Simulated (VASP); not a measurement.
A 63-atom supercell of SiC (zinc blende) holds N on the C site with a neighbouring Si vacancy in charge state +0. Its atoms are relaxed twice with PBE, with the total moment held at 1 and at 3 μB. The energies are then computed at these fixed geometries with HSE06 screened hybrid, VASP's PBE PAW potentials (set 64) (plane waves; VASP). Numerical set-up: PREC = Normal, LREAL = Auto, ISYM = 0, EDIFF = 1E-5, 400 eV cut-off, 1×1×1 Γ-centred mesh, Gaussian smearing of 0.050 eV, potentials Si C N.

The supercell is sampled at Γ alone, which is coarse: total energies, pressure and levels can be off, energies of defects by several tenths of an eV.

Q: Which spin state lies lower, and by how much?

A: The state with 1 μB lies lower, by 0.23 eV. Its local moments partly oppose each other: it is a broken-symmetry solution, not a pure doublet, so the figure is a difference between two single determinants, not between pure spin states.

The cell is a supercell with a defect, built from SiC (zinc blende). The cell's shape and the atoms' positions come from PBE, so forces remain under HSE06.
